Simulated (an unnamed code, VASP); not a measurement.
## Sn2C: VASP beside the unnamed code

One calculation is typed for both programs; each brings its own data sets. How far apart do they land? The cell is generated by rule, not measured, and may not be a known phase. The cell is taken from a series of runs on this material, whose earlier steps may have relaxed, scaled, displaced or heated it; both programs get it as it stands.

Program: the unnamed code. Level of theory: plane waves, with VASP 6.6.1 beside it; PBEsol. Results are calculated unless marked as measured.

The structure was built from a prototype and need not be the compound's stable phase.

## Step 1: Starting point

Symmetry: C2/m, No. 12, monoclinic system. The conventional cell has a = 14.672 Å, b = 4.424 Å, c = 7.662 Å, α = 90.00°, β = 100.02°, γ = 90.00°. C has 7 Sn at 2.39 to 2.85 Å nearest. Nearest to C lie 7 Sn at 2.39 to 2.85 Å. Nearest to Sn lie 4 C at 2.39 to 2.63 Å and 6 Sn at 3.12 to 3.13 Å. Nearest to Sn lie 4 C at 2.60 to 3.03 Å and 6 Sn at 3.12 to 3.13 Å. Sn has 4 C at 2.82 to 3.02 Å and 6 Sn at 3.12 to 3.13 Å nearest. Sn has 4 C at 2.39 to 2.85 Å and 6 Sn at 3.13 Å nearest. Farther neighbours are not listed.

## Step 2: VASP: single point, PBEsol, pair 1

With cell and atoms fixed, the geometry can't cause a difference; cores, projectors, grids and the points listed under the comparison can.

Lines of VASP's logs that name or quote its potential files are left out.

File INCAR:

```
SYSTEM = Sn2C
PREC = Accurate
ENCUT = 600
EDIFF = 1E-06
NELM = 120
ISMEAR = 1
SIGMA = 0.2
LREAL = .FALSE.
ALGO = Normal
GGA = PS
NBANDS = 79
LORBIT = 11
LWAVE = .FALSE.
LCHARG = .FALSE.
ISIF = 2
LASPH = .TRUE.
GGA_COMPAT = .FALSE.
KPAR = 2
```

File POSCAR:

```
Sn2C
1.0
    0.0000000000     -3.1280718686     -3.1280718686
    6.2561437372      3.1280718686     -3.1280718686
    3.1280718686     -6.2561437372      3.1280718686
C Sn
4 8
Direct
    0.7588041691      0.7853874993      0.4823916618
    0.4911958309      0.4646125007      0.0176083382
    0.2411958309      0.2146125007      0.5176083382
    0.0088041691      0.0353874993      0.9823916618
    0.1874774061      0.9370580472      0.6250451879
    0.9374970832      0.6873850257      0.1250058336
    0.6875225939      0.4379419528      0.6249548121
    0.4375029168      0.1876149743      0.1249941664
    0.0625225940      0.3129419528      0.8749548121
    0.8124970832      0.0623850257      0.3750058336
    0.5624774061      0.8120580472      0.8750451879
    0.3125029168      0.5626149743      0.3749941664
```

File KPOINTS:

```
Automatic mesh
0
Gamma
8 6 8
0 0 0
```

Potentials, in the order of the species: C and Sn_d (PBE family, release 64).

Launch:

```console
mpirun -np 2 vasp_std
```

Numbers of over 12 decimals in the logs are rounded to 6 here.

Log:

```text
[banner, memory and clock lines left out]
running    2 mpi-ranks, on    1 nodes
 distrk:  each k-point on    1 cores,    2 groups
 distr:  one band on    1 cores,    1 groups

 POSCAR found type information on POSCAR C Sn
 POSCAR found :  2 types and      12 ions
|                                                                             |
|               ----> ADVICE to this user running VASP <----                  |
|                                                                             |
|     You enforced a specific xc type in the INCAR file but a different       |
|     [... a line on the potential file left out ...]
|     I HOPE YOU KNOW WHAT YOU ARE DOING!                                     |
|                                                                             |

 LDA part: xc-table for (Slater+PW92), standard interpolation
 POSCAR, INCAR and KPOINTS ok, starting setup
 FFT: planning ... GRIDC
 FFT: planning ... GRID_SOFT
 FFT: planning ... GRID
 WAVECAR not read
 entering main loop
       N       E                     dE             d eps       ncg     rms          rms(c)
DAV:   1     0.170729642601E+04    0.17073E+04   -0.62639E+04 19559   0.273E+03
DAV:   2     0.288122054628E+03   -0.14192E+04   -0.13779E+04 18012   0.798E+02
DAV:   3    -0.255268352017E+02   -0.31365E+03   -0.29827E+03 19207   0.264E+02
DAV:   4    -0.591914342348E+02   -0.33665E+02   -0.31871E+02 21832   0.810E+01
DAV:   5    -0.607745621917E+02   -0.15831E+01   -0.15458E+01 20817   0.168E+01    0.103E+01
DAV:   6    -0.571494655458E+02    0.36251E+01   -0.12307E+01 23743   0.178E+01    0.593E+00
DAV:   7    -0.569514391305E+02    0.19803E+00   -0.35786E+00 22812   0.961E+00    0.303E+00
DAV:   8    -0.569055742007E+02    0.45865E-01   -0.91668E-01 23036   0.431E+00    0.964E-01
DAV:   9    -0.568746415100E+02    0.30933E-01   -0.91827E-02 21641   0.191E+00    0.248E-01
DAV:  10    -0.568751304612E+02   -0.48895E-03   -0.18631E-02 21291   0.938E-01    0.163E-01
DAV:  11    -0.568751585109E+02   -0.28050E-04   -0.31127E-03 25273   0.379E-01    0.982E-02
DAV:  12    -0.568751846606E+02   -0.26150E-04   -0.44113E-04 22938   0.148E-01    0.460E-02
DAV:  13    -0.568751849293E+02   -0.26864E-06   -0.70771E-05 23616   0.768E-02    0.133E-02
DAV:  14    -0.568751804963E+02    0.44330E-05   -0.31302E-05 22284   0.393E-02    0.482E-03
DAV:  15    -0.568751798082E+02    0.68810E-06   -0.41757E-06 16017   0.166E-02
   1 F= -.56875180E+02 E0= -.56879265E+02  d E =0.122549E-01
```

Hardware: 2 MPI ranks of AMD EPYC 7R43 (Zen 3), shared host.

OUTCAR, selected parts (step 2):

```text
ion  position               nearest neighbor table
   1  0.759  0.785  0.482-  10 2.39   6 2.60   5 2.63   5 2.63  12 2.82  12 2.82  11 2.85
   2  0.491  0.465  0.018-   8 2.39  12 2.60   9 2.63   9 2.63   6 2.82   6 2.82   7 2.85
   3  0.241  0.215  0.518-   5 2.39   9 2.60  10 2.63  10 2.63   7 2.82   7 2.82   8 2.85
   4  0.009  0.035  0.982-   9 2.39   5 2.60   8 2.63   8 2.63  11 2.82  11 2.82  10 2.85
   5  0.187  0.937  0.625-   3 2.39   4 2.60   1 2.63   1 2.63  12 3.12  11 3.13  11 3.13  10 3.13
                            10 3.13   9 3.13
   6  0.937  0.687  0.125-   1 2.60   2 2.82   2 2.82   9 3.12  11 3.13  11 3.13  12 3.13  12 3.13
                            10 3.13
   7  0.688  0.438  0.625-   3 2.82   3 2.82   2 2.85  11 3.12  12 3.13  12 3.13   9 3.13   9 3.13
                            10 3.13
   8  0.438  0.188  0.125-   2 2.39   4 2.63   4 2.63   3 2.85  12 3.13  10 3.13  10 3.13   9 3.13
                             9 3.13  11 3.13
   9  0.063  0.313  0.875-   4 2.39   3 2.60   2 2.63   2 2.63   6 3.12   7 3.13   7 3.13   8 3.13
                             8 3.13   5 3.13
  10  0.812  0.062  0.375-   1 2.39   3 2.63   3 2.63   4 2.85   6 3.13   8 3.13   8 3.13   5 3.13
                             5 3.13   7 3.13
  11  0.562  0.812  0.875-   4 2.82   4 2.82   1 2.85   7 3.12   6 3.13   6 3.13   5 3.13   5 3.13
                             8 3.13
  12  0.313  0.563  0.375-   2 2.60   1 2.82   1 2.82   5 3.12   7 3.13   7 3.13   6 3.13   6 3.13
                             8 3.13

  LATTYP: Found a base centered monoclinic cell.
 ALAT       =    14.6719575903
 B/A-ratio  =     0.3015113446
 C/A-ratio  =     0.5222329679
 COS(beta)  =    -0.1740776560

 Subroutine GETGRP returns: Found  4 space group operations
 (whereof  2 operations were pure point group operations)

The static configuration has the point symmetry C_1h.
 The point group associated with its full space group is C_2h.

 Found    114 irreducible k-points:

   k-points           NKPTS =    114   k-points in BZ     NKDIM =    114   number of bands    NBANDS=     79

   dimension x,y,z NGX =    36 NGY =   64 NGZ =   64
   dimension x,y,z NGXF=    72 NGYF=  128 NGZF=  128

   ENCUT  =  600.0 eV  44.10 Ry    6.64 a.u.   8.84 15.30 15.30*2*pi/ulx,y,z

   NELECT =     128.0000    total number of electrons

 k-points in reciprocal lattice and weights: Automatic mesh
   0.00000000  0.00000000  0.00000000       0.003
   0.12500000  0.00000000  0.00000000       0.010
   0.25000000  0.00000000  0.00000000       0.010
   0.37500000  0.00000000  0.00000000       0.010
   0.50000000  0.00000000  0.00000000       0.005
   0.00000000  0.16666667  0.00000000       0.005
   0.12500000  0.16666667 -0.00000000       0.010
   0.25000000  0.16666667 -0.00000000       0.010
   0.37500000  0.16666667 -0.00000000       0.010
[...]
0.00000000  0.33333333  0.50000000       0.005
   0.00000000  0.50000000  0.50000000       0.003

 average (electrostatic) potential at core
       1 -47.8770       2 -47.8770       3 -47.8494       4 -47.8494       5 -99.0003
       6 -99.0125       7 -99.0359       8 -98.9924       9 -99.0003      10 -98.9924
      11 -99.0359      12 -99.0125

 E-fermi :   7.9179

 k-point     1 :       0.0000    0.0000    0.0000
  band No.  band energies     occupation
    ...
     62       6.6466      2.00000
     63       7.0668      2.00000
     64       7.3230      2.00022
     65       7.4111      2.00199
     66       7.9343      0.86174
     67       8.1335     -0.06293
     68       8.4120     -0.00264
     69       8.6789     -0.00000
     70       8.7497     -0.00000
     71       9.2143     -0.00000
    ...

 k-point     2 :       0.1250    0.0000    0.0000
  band No.  band energies     occupation
    ...
     62       6.9401      2.00000
     63       7.2511      2.00003
     64       7.5951      2.04488
     65       7.6560      2.06895
     66       7.8868      1.25955
     67       8.4251     -0.00197
     68       8.5919     -0.00002
     69       8.6479     -0.00000
     70       8.9265     -0.00000
     71       9.7309     -0.00000
    ...

 k-point     3 :       0.2500    0.0000    0.0000
  band No.  band energies     occupation
    ...
     60       6.2580      2.00000
     61       6.7371      2.00000
     62       7.0776      2.00000
     63       7.6259      2.05879
     64       7.8776      1.33304
     65       8.0877     -0.00307
     66       8.4093     -0.00280
     67       8.8118     -0.00000
     68       8.9487     -0.00000
     69       9.1715     -0.00000
    ...

  Total       -0.7841216     -1.2639435     -1.2639435      1.2542972     -1.0541870     -1.2542968
  in kB       -5.1306671     -8.2702398     -8.2702398      8.2071217     -6.8977602     -8.2071192
  external PRESSURE =      -7.2237156 kB  Pullay stress =       0.0000000 kB

  energy-cutoff  :      600.00
  volume of cell :      244.86
      direct lattice vectors                 reciprocal lattice vectors
     0.000000000 -3.128071869 -3.128071869    -0.039960719 -0.119882156 -0.199803593
     6.256143737  3.128071869 -3.128071869     0.119882156  0.039960719 -0.039960719
     3.128071869 -6.256143737  3.128071869     0.079921437 -0.079921437  0.079921437

 POSITION                                       TOTAL-FORCE (eV/Angst)
 -----------------------------------------------------------------------------------
      6.42245     -2.93476     -3.32139         0.135954      0.250584     -0.250584
      2.96176     -0.19331     -2.93476        -0.135954     -0.250584      0.250584
      2.96176     -3.32139      0.19331        -0.159927     -0.225377      0.225377
      3.29438     -6.06283      2.93476         0.159927      0.225377     -0.225377
      7.81756     -1.56563     -1.56244        -0.164823     -0.172145      0.172145
      4.69141     -1.56442     -4.69172        -0.092341     -0.023029      0.023029
      4.69473     -4.69051     -1.56563         0.020228      0.041941     -0.041941
      1.56474     -1.56365     -1.56442        -0.292318     -0.182679      0.182679
      4.69473     -4.69051      1.56244         0.164823      0.172145     -0.172145
      1.56333     -4.69249     -1.56365         0.292318      0.182679     -0.182679
      7.81756     -4.69370     -1.56244        -0.020228     -0.041941      0.041941
      4.69281     -1.56365     -1.56442         0.092341      0.023029     -0.023029
 -----------------------------------------------------------------------------------
    total drift:                                0.000000      0.000000      0.000000

  FREE ENERGIE OF THE ION-ELECTRON SYSTEM (eV)
  ---------------------------------------------------
  free  energy   TOTEN  =       -56.8751798082 eV

  energy  without entropy=      -56.8874347581  energy(sigma->0) =      -56.87926479

 total charge
# of ion       s       p       d       tot
------------------------------------------
    1        0.996   1.125   0.000   2.121
    2        0.996   1.125   0.000   2.121
    3        0.994   1.126   0.000   2.120
    4        0.994   1.126   0.000   2.120
    5        1.232   0.977  10.033  12.242
    6        1.295   0.881   9.999  12.175
    7        1.311   0.850   9.993  12.153
    8        1.257   0.943  10.027  12.227
    9        1.232   0.977  10.033  12.242
   10        1.257   0.943  10.027  12.227
   11        1.311   0.850   9.993  12.153
   12        1.295   0.881   9.999  12.175
--------------------------------------------------
tot         14.169  11.803  80.103 106.075

[... 3 further parts left out ...]
```

The run ends at a pressure of -0.72 GPa, with forces up to 0.39 eV/Å.

## Step 3: unnamed code: single point, PBEsol, pair 1

The unnamed code runs on its default PAW (the set named soft_2) files.

The same cell, functional, mesh and smearing now go to the unnamed code, which takes its cutoff from its data sets.

File input.yaml:

```yaml
crystal:
  lattice:
    - [0.0, -3.1280718686, -3.1280718686]
    - [6.2561437372, 3.1280718686, -3.1280718686]
    - [3.1280718686, -6.2561437372, 3.1280718686]
  atoms:
    - { symbol: C, position: [0.7588041691, 0.7853874993, 0.4823916618] }
    - { symbol: C, position: [0.4911958309, 0.4646125007, 0.0176083382] }
    - { symbol: C, position: [0.2411958309, 0.2146125007, 0.5176083382] }
    - { symbol: C, position: [0.0088041691, 0.0353874993, -0.0176083382] }
    - { symbol: Sn, position: [0.187477406, 0.9370580472, 0.6250451879] }
    - { symbol: Sn, position: [0.9374970832, 0.6873850257, 0.1250058336] }
    - { symbol: Sn, position: [0.687522594, 0.4379419528, 0.6249548121] }
    - { symbol: Sn, position: [0.4375029168, 0.1876149743, 0.1249941664] }
    - { symbol: Sn, position: [0.062522594, 0.3129419528, 0.8749548121] }
    - { symbol: Sn, position: [0.8124970832, 0.0623850257, 0.3750058336] }
    - { symbol: Sn, position: [0.562477406, 0.8120580472, 0.8750451879] }
    - { symbol: Sn, position: [0.3125029168, 0.5626149743, 0.3749941664] }
kpoints:
  mp_grid: { grid: [8, 6, 8] }
hamiltonian:
  xc: pbesol
scf:
  occupations: { method: methfessel_paxton, width: 0.2 }
output:
  forces: true
  stress: true
  eigenvalues: true
```

Launch:

```console
dft run input.yaml --threads 4 --pin off --max-ram 7168MiB --backend cpu --events-out ev --progress --plain --runs-dir out
```

Log:

```text
Engine: dft, aarch64-unknown-linux-gnu
Pseudopotentials: kind: paw
Pseudopotential: C, paw, valence charge 4, recommended cutoff 420 eV (normal), C.paw
Pseudopotential: Sn, paw, valence charge 14, recommended cutoff 420 eV (normal), Sn.paw
Functional definition: PBEsol
  exchange = pbesol_x
  correlation = pbesol_c
Crystal: 12 atoms, lattice volume = 244.861 Å³
Basis set: ecut = 420 eV, 4831 PW (Γ), exchange–correlation on 60×108×108 points (8 copies of the dense FFT grid, shifted against one another)
Bands: 77, of which v1, the nominal top of the filled ones, is band 64 counted from 1 (63 counted from 0)
Symmetry: 4 space group operations
Space group: C2/m (ITA 12), of the structure as read, at distance tolerance 6.3e-5 Å
k-points: 114 of 384
Non-local potential: C, projectors of the file, l = 0: 2, l = 1: 2, l = 2: 1
Non-local potential: Sn, projectors of the file, l = 0: 2, l = 1: 2, l = 2: 2, l = 3: 2
PAW form: soft (Blöchl's): semilocal exchange-correlation on the pseudo side does not see the compensation charge
PAW frozen core: C, regenerated for the run's functional, and the local potential with it (the file was generated under x = pbe(κ = 0.804, μ = 0.219515), c = pbe(β = 0.066725))
PAW frozen core: Sn, regenerated for the run's functional, and the local potential with it (the file was generated under x = pbe(κ = 0.804, μ = 0.219515), c = pbe(β = 0.066725))
PAW one-centre angular grid: C, 110 points (default); XC on 64 Gauss nodes
PAW one-centre angular grid: Sn, 590 points (default); XC on 64 Gauss nodes
Initial density: superposition of atomic densities (neutral atoms: chi_scale 0, normalization atom), corrected by the library's trained network
Initial wavefunctions: pseudopotential atomic-orbital guess
Functional: x = pbesol(κ = 0.804, μ = 0.123457), c = pbesol(β = 0.046)
SCF iter   1: F=—  HF=-48569.284570 eV  |F-HF|=—  |Δ(HF+E_count)|=         —  Δρ=1.07e-2  dr2=4.84e-1  ethr=1.77e-3  ⟨swp⟩=5.9  Hψ=34265  notcnv=0
preconditioner: auto → Kerker (q_TF=auto, 2.449 Å⁻¹)  [metal: Δε(μ)=0.009 eV  Ē_g=17.458 eV  σ=0.200 eV  W_gap=0.04  n_scr=58 (ndim 8)  ℏωp=26.8 eV  f_vac=0.000  D(μ)=3.82/eV (n_scr^D=18)]
SCF iter   2: F=—  HF=-48569.209482 eV  |F-HF|=—  |Δ(HF+E_count)|=   7.51e-2  S|Δr|=    0.00e0  Δρ=5.42e-3  dr2=1.35e-1  ethr=3.78e-4  ⟨swp⟩=1.0  Hψ=10146  notcnv=0  defer=1
SCF iter   3: F=—  HF=-48569.183940 eV  |F-HF|=—  |Δ(HF+E_count)|=   2.55e-2  S|Δr|=    0.00e0  Δρ=6.14e-4  dr2=1.03e-3  ethr=1.06e-4  ⟨swp⟩=2.0  Hψ=10623  notcnv=0  defer=1
SCF iter   4: F=—  HF=-48569.183831 eV  |F-HF|=—  |Δ(HF+E_count)|=   1.09e-4  S|Δr|=    0.00e0  Δρ=1.92e-4  dr2=1.50e-4  ethr=8.04e-7  ⟨swp⟩=2.5  Hψ=16866  notcnv=0  defer=1
SCF iter   5: F=—  HF=-48569.183791 eV  |F-HF|=—  |Δ(HF+E_count)|=   3.99e-5  S|Δr|=    0.00e0  Δρ=4.41e-5  dr2=1.49e-5  ethr=1.17e-7  ⟨swp⟩=2.0  Hψ=15702  notcnv=0  defer=1
SCF iter   6: F=—  HF=-48569.183756 eV  |F-HF|=—  |Δ(HF+E_count)|=   3.52e-5  S|Δr|=    0.00e0  Δρ=1.66e-5  dr2=2.54e-6  ethr=1.17e-8  ⟨swp⟩=3.0  Hψ=16712  notcnv=0  defer=1
SCF iter   7: F=—  HF=-48569.183756 eV  |F-HF|=—  |Δ(HF+E_count)|=   3.77e-7  S|Δr|=    0.00e0  Δρ=5.38e-6  dr2=2.39e-7  ethr=1.98e-9  ⟨swp⟩=2.0  Hψ=10013  notcnv=0  defer=1
SCF iter   8: F=-48569.183756 eV  HF=-48569.183756 eV  |F-HF|=9.22e-9  |Δ(HF+E_count)|=   2.35e-8  S|Δr|=    0.00e0  Δρ=2.07e-6  dr2=2.15e-8  ethr=7.81e-11  ⟨swp⟩=11.1  Hψ=34756  notcnv=0
SCF 1 converged in 8 iterations: F = -48569.183756 eV  dr2 = 2.15e-8
  greatest PAW one-centre occupation: 0.992 electrons in one spin orbital (limit 2), on the Sn atom at site 9 (counted from 0), in its partial waves of l = 2
SCF converged after 8 iterations
Stability not checked: this state was not tested for a lower state beside it, because cold or Methfessel-Paxton smearing, or corrected tetrahedra, fill the levels in a way that the test cannot read (fill_not_monotonic; see scf.lower_state_search)
Free energy (F): -48569.183756 eV
Harris-Foulkes:  -48569.183756 eV  (|F-HF|=9.22e-9)
Internal energy: -48569.196027 eV  (E = F + TS)
E sigma→0 (E₀):  -48569.186823 eV
Entropy (-TS):   0.012271 eV (1.023 meV/atom)
Fermi energy:    10.707411 eV
--- Per-component energies (eV) ---
  E_band       = -607.394622
  E_kinetic    = 1809.968816
  E_local      = -7092.576049  (includes V_loc(G=0)·N_el)
  E_nonlocal   = -132.680904
  E_hartree    = 4328.002892
  E_xc         = -3220.850396
  E_vxc        = -1006.304708  (∫ρ·V_xc dr)
  E_paw        = -32887.011253  (= ΣΔE_a)
  E_vpaw       = -2841.804803  (= ΣTr[D̂ρ^β])
  E_aug_tail   = 0.000007  (compensation charges beyond the density's cutoff)
  E_ewald      = -11376.412259
  E_core_change = 2.363120  (= ΣΔE_core)
  E_smearing   = 0.012271  (= −TS)
  E_closure    = -0.000000  (closes the sum)
  Σ components = -48569.183756   (vs F -48569.183756, Δ=0.00e0)
--- Forces (eV/Å), atoms counted from 1 ---
  atom   1  C      0.13878736     0.25568646    -0.25568646
  atom   2  C     -0.13878736    -0.25568646     0.25568646
  atom   3  C     -0.16304864    -0.22981945     0.22981945
  atom   4  C      0.16304864     0.22981945    -0.22981945
  atom   5  Sn    -0.16203719    -0.16980348     0.16980348
  atom   6  Sn    -0.09062382    -0.02631509     0.02631509
  atom   7  Sn     0.01837995     0.04080628    -0.04080628
  atom   8  Sn    -0.29235979    -0.17815037     0.17815037
  atom   9  Sn     0.16203719     0.16980348    -0.16980348
  atom  10  Sn     0.29235979     0.17815037    -0.17815037
  atom  11  Sn    -0.01837995    -0.04080628     0.04080628
  atom  12  Sn     0.09062382     0.02631509    -0.02631509
  max |Σ_I F_I| component: 8.33e-17 eV/Å
--- Stress (GPa, compression-positive) ---
       -0.528796       0.822689      -0.822689
        0.822689      -0.837641      -0.689996
       -0.822689      -0.689996      -0.837641
  P = ⅓ Tr σ = -0.7347 GPa (-7.347 kbar)
--- Band table (eV; the first three rows and the last of 114) ---
  k-point 0: bands = [... 60 lower, 9.3849, 9.4346, 9.8578, 10.1144, 10.1996, 10.7239, 10.9229, 11.2023, ... 9 higher]
  k-point 1: bands = [... 60 lower, 9.3724, 9.5988, 9.8996, 10.2393, 10.3135, 10.6463, 10.9431, 11.0505, ... 9 higher]
  k-point 2: bands = [... 60 lower, 9.2519, 9.5644, 10.0411, 10.4274, 10.5103, 10.7562, 10.9899, 11.4849, ... 9 higher]
  k-point 113: bands = [... 60 lower, 9.0919, 9.2583, 10.1592, 10.3239, 11.1141, 11.5321, 12.0334, 12.5980, ... 9 higher]
```

Elapsed: 30 s, on 4 threads of Arm Neoverse V2, shared host; peak memory 1.7 GiB.

The run ends at a pressure of -0.73 GPa, with forces up to 0.39 eV/Å.

## Step 4: Differences

Known differences besides the potentials themselves: the cutoff is 420 eV in the unnamed code and 600 eV in VASP; the unnamed code makes its cores anew for this functional, VASP keeps those of its PBE data sets. Total energies have different zeros and are not compared.

Both answers:

```
      quantity  unnamed  VASP  difference
pressure (GPa)   -0.73  -0.72       -0.01
```

Forces on 7 of the 12 atoms, those with the largest forces and the largest differences (eV/Å; atoms numbered as in POSCAR):

```
atom        unnamed x, y, z           VASP x, y, z
  C1   0.139, 0.256, -0.256   0.136, 0.251, -0.251
  C2  -0.139, -0.256, 0.256  -0.136, -0.251, 0.251
  C3  -0.163, -0.230, 0.230  -0.160, -0.225, 0.225
  C4   0.163, 0.230, -0.230   0.160, 0.225, -0.225
 Sn8  -0.292, -0.178, 0.178  -0.292, -0.183, 0.183
 Sn9   0.162, 0.170, -0.170   0.165, 0.172, -0.172
Sn10   0.292, 0.178, -0.178   0.292, 0.183, -0.183
```

The forces differ by 3.3 meV/Å r.m.s., which is 2.0 % of the r.m.s. force of 0.171 eV/Å (both taken over all components).

(Part 1 of 2 ends here.)

[Lines on the potential files, build, host, timing and source positions are cut from VASP's logs without a mark.]

[Logs are printed without paths, hosts, clocks, repeated set-up lines and the standing remarks that a program may print on its own settings, such as how far it seeks lower states.]

[Hosts, paths, dates, database ids (printed as entryN), source tags and the programs' standing remarks are cut or masked in the printed files.]

[VASP runs that did not converge can be left out without a line of their own.]
